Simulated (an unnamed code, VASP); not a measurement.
# Mo (Mo(110)): VASP beside the unnamed code

Aim: how closely do two programs agree when they are given the same cell, functional and k mesh? The cell is taken from a series of runs on this material, whose earlier steps may have relaxed, scaled, displaced or heated it; both programs get it as it stands.

Main program and level: unnamed code; plane waves, with VASP 6.6.1 beside it; single point at PBE.

## 1. The starting structure

The cell holds 7 atoms: 7 Mo. Cell: a = 2.728 Å, b = 2.728 Å, c = 39.364 Å, α = 90.0°, β = 90.0°, γ = 70.5°. Vacuum lies along c.

## 2. The unnamed code: single point, PBE

The unnamed code runs on its default PAW (the set named soft_2) files.

With cell and atoms fixed, the geometry can't cause a difference; cores, projectors, grids and the points listed under the comparison can.

input.yaml reads:

```yaml
crystal:
  lattice:
    - [2.2273863607, -1.575, 0.0]
    - [2.2273863607, 1.575, 0.0]
    - [0.0, 0.0, 39.3643181644]
  atoms:
    - { symbol: Mo, position: [0.0, 0.0, 0.3302483215] }
    - { symbol: Mo, position: [0.5, 0.5, 0.3868322143] }
    - { symbol: Mo, position: [0.0, 0.0, 0.4434161072] }
    - { symbol: Mo, position: [0.5, 0.5, 0.5] }
    - { symbol: Mo, position: [0.0, 0.0, 0.5565838928] }
    - { symbol: Mo, position: [0.5, 0.5, 0.6131677857] }
    - { symbol: Mo, position: [0.0, 0.0, 0.6697516785] }
kpoints:
  mp_grid: { grid: [16, 16, 1] }
hamiltonian:
  xc: pbe
scf:
  occupations: { method: fermi_dirac, width: 0.1 }
  convergence: { dr2_threshold: 1.0e-09 }
efield:
  axis: 3
  dipole_correction: true
  ramp_position: 0.97
  ramp_width: 0.06
output:
  write_potential: true
  write_density: true
  volumetric_format: npy
```

Command:

```
$ dft run input.yaml --threads 2 --pin off --max-ram 3072MiB --backend cpu --events-out ev --progress --plain --runs-dir out
```

Numbers of over 12 decimals in the logs are rounded to 6 here.

What it wrote:

```text
Engine: dft, aarch64-unknown-linux-gnu
Pseudopotentials: kind: paw
Pseudopotential: Mo, paw, valence charge 14, recommended cutoff 420 eV (normal), Mo.paw
Functional definition: PBE
  parameter kappa = 0.804
  parameter beta = 0.066725
  exchange = pbe_x(kappa = kappa, mu = beta*pi^2/3)
  correlation = pbe_c(beta = beta)
Crystal: 7 atoms, lattice volume = 276.191 Å³
Basis set: ecut = 420 eV, 5489 PW (Γ)
Bands: 59, of which v1, the nominal top of the filled ones, is band 49 counted from 1 (48 counted from 0)
Symmetry: 4 space group operations
k-points: 73 of 256
Non-local potential: Mo, projectors of the file, l = 0: 3, l = 1: 2, l = 2: 2, l = 3: 1
PAW form: soft (Blöchl's): semilocal exchange-correlation on the pseudo side does not see the compensation charge
PAW one-centre angular grid: Mo, 590 points (default); XC on 64 Gauss nodes
Initial density: superposition of atomic densities (neutral atoms: chi_scale 0, normalization atom), corrected by the library's trained network
Initial wavefunctions: pseudopotential atomic-orbital guess
Functional: x = pbe(κ = 0.804, μ = 0.219515), c = pbe(β = 0.066725)
SCF iter   1: F=—  HF=-34689.739551 eV  |F-HF|=—  |Δ(HF+E_count)|=         —  Δρ=3.33e-3  dr2=2.11e-1  ethr=1.77e-3  p=0.000 e·Å  D=3.10e-13 V/Å  ΔV_dip=-0.00 eV  dr2_dipole=1.33e-8  V_vac-E_F(+/−)=4.86/4.86 eV  ⟨swp⟩=8.8  Hψ=45100  notcnv=0  defer=49
efield: sawtooth ramp at fractional position 0.9700 (set: `efield.ramp_position`, or a place that a band, a saddle search or an elastic batch's reference lends), width 0.0600; the density the first Hamiltonian is built on has a dipole p = 0.000 e·Å; the dipole correction subtracts the counter field D = 3.10e-13 V/Å, which shifts the + side's vacuum level by -0.00 eV against the − side's; the planar-averaged density in the ramp window peaks in size at 3.8e-7 e/Å³
automatic band count: the SCF goes on with 69 bands, as 59 were too few: the levels above may hold too much charge
preconditioner: auto → LDOS  [metal: Δε(μ)=0.005 eV  Ē_g=5.257 eV  σ=0.100 eV  W_gap=0.01  n_scr=28 (ndim 8)  ℏωp=14.5 eV  f_vac=0.560  D(μ)=5.38/eV (n_scr^D=22)  β→1.0]
SCF iter   2: F=—  HF=-34689.735695 eV  |F-HF|=—  |Δ(HF+E_count)|=   3.86e-3  Δρ=1.51e-3  dr2=2.39e-2  ethr=2.15e-4  p=-0.000 e·Å  D=-4.97e-6 V/Å  ΔV_dip=0.00 eV  dr2_dipole=5.06e-8  V_vac-E_F(+/−)=4.68/4.68 eV  ⟨swp⟩=1.7  Hψ=6707  notcnv=0  defer=72
SCF iter   3: F=—  HF=-34689.733316 eV  |F-HF|=—  |Δ(HF+E_count)|=   2.38e-3  Δρ=3.70e-4  dr2=1.54e-3  ethr=2.44e-5  p=-0.000 e·Å  D=-1.88e-6 V/Å  ΔV_dip=0.00 eV  dr2_dipole=7.61e-10  V_vac-E_F(+/−)=4.69/4.69 eV  ⟨swp⟩=2.0  Hψ=6377  notcnv=0  defer=72
SCF iter   4: F=—  HF=-34689.733160 eV  |F-HF|=—  |Δ(HF+E_count)|=   1.56e-4  Δρ=1.05e-4  dr2=7.29e-5  ethr=1.57e-6  p=-0.000 e·Å  D=-1.24e-6 V/Å  ΔV_dip=0.00 eV  dr2_dipole=5.04e-11  V_vac-E_F(+/−)=4.67/4.67 eV  ⟨swp⟩=2.8  Hψ=7204  notcnv=0  defer=72
SCF iter   5: F=—  HF=-34689.733152 eV  |F-HF|=—  |Δ(HF+E_count)|=   7.43e-6  Δρ=3.63e-5  dr2=1.14e-5  ethr=7.44e-8  p=-0.000 e·Å  D=-7.10e-7 V/Å  ΔV_dip=0.00 eV  dr2_dipole=6.85e-11  V_vac-E_F(+/−)=4.67/4.67 eV  ⟨swp⟩=3.0  Hψ=7654  notcnv=0  defer=72
SCF iter   6: F=—  HF=-34689.733157 eV  |F-HF|=—  |Δ(HF+E_count)|=   4.83e-6  Δρ=1.80e-5  dr2=2.51e-6  ethr=1.16e-8  p=-0.000 e·Å  D=-2.93e-7 V/Å  ΔV_dip=0.00 eV  dr2_dipole=1.04e-11  V_vac-E_F(+/−)=4.66/4.66 eV  ⟨swp⟩=2.1  Hψ=6624  notcnv=0  defer=72
SCF iter   7: F=—  HF=-34689.733309 eV  |F-HF|=—  |Δ(HF+E_count)|=   1.52e-4  Δρ=4.46e-6  dr2=1.97e-7  ethr=2.56e-9  p=-0.000 e·Å  D=-1.06e-7 V/Å  ΔV_dip=0.00 eV  dr2_dipole=1.15e-11  V_vac-E_F(+/−)=4.66/4.66 eV  ⟨swp⟩=2.1  Hψ=6700  notcnv=0  defer=70
SCF iter   8: F=—  HF=-34689.733309 eV  |F-HF|=—  |Δ(HF+E_count)|=   6.34e-8  Δρ=1.62e-6  dr2=1.25e-8  ethr=2.01e-10  p=-0.000 e·Å  D=-3.63e-8 V/Å  ΔV_dip=0.00 eV  dr2_dipole=5.33e-16  V_vac-E_F(+/−)=4.66/4.66 eV  ⟨swp⟩=2.6  Hψ=7652  notcnv=0  defer=70
SCF iter   9: F=—  HF=-34689.733309 eV  |F-HF|=—  |Δ(HF+E_count)|=   7.94e-9  Δρ=5.05e-7  dr2=1.51e-9  ethr=1.28e-11  p=-0.000 e·Å  D=-1.31e-8 V/Å  ΔV_dip=0.00 eV  dr2_dipole=8.36e-12  V_vac-E_F(+/−)=4.66/4.66 eV  ⟨swp⟩=2.8  Hψ=8775  notcnv=0  defer=70
SCF iter  10: F=-34689.733309 eV  HF=-34689.733309 eV  |F-HF|=1.09e-10  |Δ(HF+E_count)|=  9.82e-10  Δρ=2.06e-7  dr2=2.02e-10  ethr=1.02e-12  p=-0.000 e·Å  D=-5.90e-9 V/Å  ΔV_dip=0.00 eV  dr2_dipole=9.26e-17  V_vac-E_F(+/−)=4.66/4.66 eV  ⟨swp⟩=9.6  Hψ=13807  notcnv=0
SCF 1 converged in 10 iterations: F = -34689.733309 eV  dr2 = 2.02e-10
  greatest PAW one-centre occupation: 0.998 electrons in one spin orbital (limit 2), on the Mo atom at site 6 (counted from 0), in its partial waves of l = 0
WARN: The output density's exchange-correlation potential varies sharply where the density is thin. Do not read a vacuum level from v_tot or v_xc, or from such a field of the output density. On a cell that repeats whose density bears no net charge and no dipole along the vacuum's axis use v_es (v_loc + v_h of the components); under efield.dipole_correction with no amplitude use v_es + v_field, which holds any externa [...]
SCF converged after 10 iterations
Free energy (F): -34689.733309 eV
Harris-Foulkes:  -34689.733309 eV  (|F-HF|=1.09e-10)
Internal energy: -34689.553800 eV  (E = F + TS)
E sigma→0 (E₀):  -34689.643554 eV
Entropy (-TS):   -0.179509 eV (-25.644 meV/atom)
Fermi energy:    5.604727 eV
Dipole field:    D = -0.000000 V/Å  (p = -0.000000 e·Å, saw-weighted, corrected)
Work function:   Φ+ = 4.6599 eV   Φ− = 4.6599 eV
Levels:          The Fermi level and band energies are counted from a zero that moves with the ramp; work functions are not
--- Per-component energies (eV) ---
  E_band       = -1894.454360
  E_kinetic    = 3080.718331
  E_local      = -304293.963644  (includes V_loc(G=0)·N_el)
  E_nonlocal   = 1000.670447
  E_hartree    = 150462.121886
  E_xc         = -1281.014705
  E_vxc        = -1598.402194  (∫ρ·V_xc dr)
  E_paw        = -22408.879539  (= ΣΔE_a)
  E_vpaw       = -1007.721932  (= ΣTr[D̂ρ^β])
  E_aug_tail   = 0.000295  (compensation charges beyond the density's cutoff)
  E_efield     = 0.000000  (sawtooth field / dipole correction)
  E_vefield    = 0.000000  (∫n·V_field dr)
  E_ewald      = 138750.793131
  E_smearing   = -0.179509  (= −TS)
  E_closure    = 0.000000  (closes the sum)
  Σ components = -34689.733309   (vs F -34689.733309, Δ=0.00e0)
--- Band table (eV; the first three rows and the last of 73) ---
  k-point 0: bands = [... 45 lower, 4.2366, 4.4192, 4.5582, 4.9459, 5.4283, 5.7966, 6.2782, 6.7250, ... 16 higher]
  k-point 1: bands = [... 45 lower, 4.2935, 4.3999, 4.5266, 5.0922, 5.2019, 5.9584, 5.9732, 6.4437, ... 16 higher]
  k-point 2: bands = [... 45 lower, 4.0516, 4.5863, 4.6522, 4.9113, 5.2488, 5.5872, 5.6550, 6.3530, ... 16 higher]
  k-point 72: bands = [... 45 lower, 5.9879, 6.0647, 6.4519, 6.5356, 6.7252, 6.8981, 7.1033, 7.8673, ... 16 higher]
```

It took 3.5 min on 2 threads of Arm Neoverse N1, shared host.

## 3. VASP: single point, PBE

The same cell, functional, mesh and smearing now go to VASP, with its own data sets and cutoff.

Lines of VASP's logs that name or quote its potential files are left out.

INCAR reads:

```
SYSTEM = Mo
PREC = Accurate
ENCUT = 400
EDIFF = 1E-06
NELM = 120
ISMEAR = -1
SIGMA = 0.1
LREAL = .FALSE.
ALGO = Normal
GGA = PE
NBANDS = 60
LASPH = .TRUE.
LORBIT = 11
LWAVE = .FALSE.
LCHARG = .FALSE.
ISIF = 2
LDIPOL = .TRUE.
IDIPOL = 3
DIPOL = 0.5 0.5 0.5
LVHAR = .TRUE.
GGA_COMPAT = .FALSE.
NELMDL = -8
KPAR = 2
```

POSCAR reads:

```
Mo
1.0
    2.2273863607     -1.5750000000      0.0000000000
    2.2273863607      1.5750000000      0.0000000000
    0.0000000000      0.0000000000     39.3643181644
Mo
7
Direct
    0.0000000000      0.0000000000      0.3302483215
    0.5000000000      0.5000000000      0.3868322143
    0.0000000000      0.0000000000      0.4434161072
    0.5000000000      0.5000000000      0.5000000000
    0.0000000000      0.0000000000      0.5565838928
    0.5000000000      0.5000000000      0.6131677857
    0.0000000000      0.0000000000      0.6697516785
```

KPOINTS reads:

```
Automatic mesh
0
Gamma
16 16 1
0 0 0
```

The projector-augmented-wave data sets are Mo_sv (PBE family, release 64).

Command:

```
$ mpirun -np 2 vasp_std
```

What it wrote:

```text
[banner, memory and clock lines left out]
running    2 mpi-ranks, on    1 nodes
 distrk:  each k-point on    1 cores,    2 groups
 distr:  one band on    1 cores,    1 groups

 POSCAR found type information on POSCAR Mo
 POSCAR found :  1 types and       7 ions
 LDA part: xc-table for (Slater+PW92), standard interpolation
 POSCAR, INCAR and KPOINTS ok, starting setup
 FFT: planning ... GRIDC
 FFT: planning ... GRID_SOFT
 FFT: planning ... GRID
 WAVECAR not read
 entering main loop
       N       E                     dE             d eps       ncg     rms          rms(c)
DAV:   1     0.915463417186E+03    0.91546E+03   -0.58175E+04 11872   0.124E+03
DAV:   2    -0.457564063567E+02   -0.96122E+03   -0.93345E+03  9944   0.423E+02
DAV:   3    -0.783814649710E+02   -0.32625E+02   -0.31409E+02 11732   0.662E+01
DAV:   4    -0.794874618835E+02   -0.11060E+01   -0.10768E+01 11528   0.943E+00
DAV:   5    -0.795352707294E+02   -0.47809E-01   -0.47011E-01 11892   0.155E+00
DAV:   6    -0.795378186131E+02   -0.25479E-02   -0.25018E-02 11680   0.266E-01
DAV:   7    -0.795379981077E+02   -0.17949E-03   -0.17778E-03 10828   0.547E-02
DAV:   8    -0.795380211376E+02   -0.23030E-04   -0.22821E-04  9456   0.117E-02    0.361E+01
DAV:   9    -0.917928418910E+02   -0.12255E+02   -0.77787E+01 12320   0.387E+01    0.277E+01
DAV:  10    -0.185598744934E+03   -0.93806E+02   -0.13027E+03 12800   0.739E+01    0.597E+01
DAV:  11    -0.127708929634E+03    0.57890E+02   -0.14079E+02  9840   0.367E+01    0.311E+01
DAV:  12    -0.761003691696E+02    0.51609E+02   -0.95573E+01 12300   0.254E+01    0.120E+01
DAV:  13    -0.743360644002E+02    0.17643E+01   -0.37114E+01 11060   0.148E+01    0.659E+00
DAV:  14    -0.748041609744E+02   -0.46810E+00   -0.47670E+00 11264   0.651E+00    0.689E+00
[...]
DAV:  28    -0.741486425714E+02   -0.44053E-04   -0.16015E-05  9116   0.204E-02    0.110E-02
DAV:  29    -0.741486623469E+02   -0.19775E-04   -0.85548E-06  8836   0.124E-02    0.142E-02
DAV:  30    -0.741486747196E+02   -0.12373E-04   -0.24037E-06  7312   0.107E-02    0.860E-03
DAV:  31    -0.741486874854E+02   -0.12766E-04   -0.26603E-06  8276   0.811E-03    0.424E-03
DAV:  32    -0.741486930830E+02   -0.55975E-05   -0.44826E-07  5500   0.296E-03    0.151E-03
DAV:  33    -0.741486967459E+02   -0.36629E-05   -0.21516E-07  5384   0.199E-03    0.555E-04
DAV:  34    -0.741486993193E+02   -0.25734E-05   -0.16588E-07  5504   0.126E-03    0.128E-03
DAV:  35    -0.741487000794E+02   -0.76013E-06   -0.39440E-08  5232   0.722E-04
   1 F= -.74148700E+02 E0= -.74058890E+02  d E =-.179621E+00
```

OUTCAR, selected parts (step 3):

```text
ion  position               nearest neighbor table
   1  0.000  0.000  0.330-   2 2.73   2 2.73   2 3.15   2 3.15
   2  0.500  0.500  0.387-   1 2.73   1 2.73   3 2.73   3 2.73   1 3.15   1 3.15   3 3.15   3 3.15

  LATTYP: Found a base centered orthorhombic cell.
 ALAT       =     3.1500000000
 B/A-ratio  =     1.4142135623
 C/A-ratio  =    12.4966089411

 Subroutine GETGRP returns: Found  8 space group operations
 (whereof  8 operations were pure point group operations)

The static configuration has the point symmetry D_2h.

 Found     73 irreducible k-points:

   k-points           NKPTS =     73   k-points in BZ     NKDIM =     73   number of bands    NBANDS=     60

   dimension x,y,z NGX =    18 NGY =   18 NGZ =  270
   dimension x,y,z NGXF=    36 NGYF=   36 NGZF=  540

   ENCUT  =  400.0 eV  29.40 Ry    5.42 a.u.   4.45  4.45 64.19*2*pi/ulx,y,z

   NELECT =      98.0000    total number of electrons

 k-points in reciprocal lattice and weights: Automatic mesh
   0.00000000  0.00000000  0.00000000       0.004
   0.06250000  0.00000000  0.00000000       0.016
   0.12500000  0.00000000  0.00000000       0.016
   0.18750000 -0.00000000  0.00000000       0.016
   0.25000000  0.00000000  0.00000000       0.016
   0.31250000  0.00000000  0.00000000       0.016
   0.37500000 -0.00000000  0.00000000       0.016
   0.43750000  0.00000000  0.00000000       0.016
   0.50000000  0.00000000  0.00000000       0.008
[...]
-0.43750000  0.43750000  0.00000000       0.008
   0.50000000  0.50000000  0.00000000       0.004

 dipolmoment           0.000000      0.000000      0.000000 electrons x Angstroem

 average (electrostatic) potential at core
       1 -79.4395       2 -79.6126       3 -79.5404       4 -79.5542       5 -79.5404
       6 -79.6126       7 -79.4395

 E-fermi :   2.2332

 k-point     1 :       0.0000    0.0000    0.0000
  band No.  band energies     occupation
    ...
     46       0.8647      2.00000
     47       1.0474      1.99999
     48       1.1856      1.99994
     49       1.5740      1.99726
     50       2.0583      1.70360
     51       2.4245      0.25733
     52       2.9097      0.00231
     53       3.3550      0.00003
     54       3.3976      0.00002
     55       3.5051      0.00001
    ...

 k-point     2 :       0.0625    0.0000    0.0000
  band No.  band energies     occupation
    ...
     46       0.9221      2.00000
     47       1.0269      1.99999
     48       1.1548      1.99996
     49       1.7202      1.98824
     50       1.8314      1.96468
     51       2.5866      0.05676
     52       2.6042      0.04779
     53       3.0763      0.00044
     54       3.2429      0.00008
     55       3.3037      0.00004
    ...

 k-point     3 :       0.1250    0.0000    0.0000
  band No.  band energies     occupation
    ...
     48       1.2806      1.99985
     49       1.5394      1.99806
     50       1.8784      1.94407
     51       2.2157      1.08746
     52       2.2869      0.73802
     53       2.9816      0.00112
     54       3.1023      0.00034
     55       3.1551      0.00020
     56       3.3581      0.00003
     57       3.4055      0.00002
    ...

  Total       -3.3047918     -2.7888049     -1.5556321     -0.0000000      0.0000000      0.0000000
  in kB      -19.1710474    -16.1778153     -9.0241983     -0.0000000      0.0000000      0.0000000
  external PRESSURE =     -14.7910203 kB  Pullay stress =       0.0000000 kB

  energy-cutoff  :      400.00
  volume of cell :      276.19
      direct lattice vectors                 reciprocal lattice vectors
     2.227386361 -1.575000000  0.000000000     0.224478343 -0.317460317  0.000000000
     2.227386361  1.575000000  0.000000000     0.224478343  0.317460317  0.000000000
     0.000000000  0.000000000 39.364318164     0.000000000  0.000000000  0.025403717

 POSITION                                       TOTAL-FORCE (eV/Angst)
 -----------------------------------------------------------------------------------
      0.00000      0.00000     13.00000        -0.000000      0.000000      0.488367
      2.22739      0.00000     15.22739        -0.000000      0.000000     -0.627551
      0.00000      0.00000     17.45477         0.000000      0.000000     -0.020224
      2.22739      0.00000     19.68216         0.000000     -0.000000      0.000000
      0.00000      0.00000     21.90955         0.000000      0.000000      0.020224
      2.22739      0.00000     24.13693        -0.000000      0.000000      0.627551
      0.00000      0.00000     26.36432        -0.000000      0.000000     -0.488367
 -----------------------------------------------------------------------------------
    total drift:                                0.000000      0.000000      0.000000

  FREE ENERGIE OF THE ION-ELECTRON SYSTEM (eV)
  ---------------------------------------------------
  free  energy   TOTEN  =       -74.1487000794 eV

  energy  without entropy=      -73.9690795350  energy(sigma->0) =      -74.05888981

 vacuum level on the upper side and lower side of the slab         6.891         6.891

 total charge
# of ion       s       p       d       tot
------------------------------------------
    1        2.371   6.128   3.887  12.385
    2        2.380   6.203   3.911  12.494
    3        2.381   6.206   3.916  12.503
    4        2.382   6.210   3.904  12.496
    5        2.381   6.206   3.916  12.503
    6        2.380   6.203   3.911  12.494
    7        2.371   6.128   3.887  12.385
--------------------------------------------------
tot         16.645  43.285  27.330  87.259

[... 3 further parts left out ...]
```

## 4. Side by side

Known differences besides the potentials themselves: the cutoff is 420 eV in the unnamed code and 400 eV in VASP. Total energies have different zeros and are not compared.

Compared:

```tsv
quantity	unnamed code	VASP	difference
work function, lower of the two faces (eV)	4.66	4.66	0.00
work function, higher of the two faces (eV)	4.66	4.66	0.00
```

## 5. Results

- difference in work function, lower of the two faces (single point, PBE): 0.0021 eV

In words: The difference in work function, lower of the two faces is 0.0021 eV (single point, PBE). Such differences can come from data sets, numerical settings and the points named under the comparisons, not from the functional's error against experiment.

[Lines on the potential files, build, host, timing and source positions are cut from VASP's logs without a mark.]

[Logs are printed without paths, hosts, clocks, repeated set-up lines and the standing remarks that a program may print on its own settings, such as how far it seeks lower states.]

[Hosts, paths, dates, database ids (printed as entryN), source tags and the programs' standing remarks are cut or masked in the printed files.]
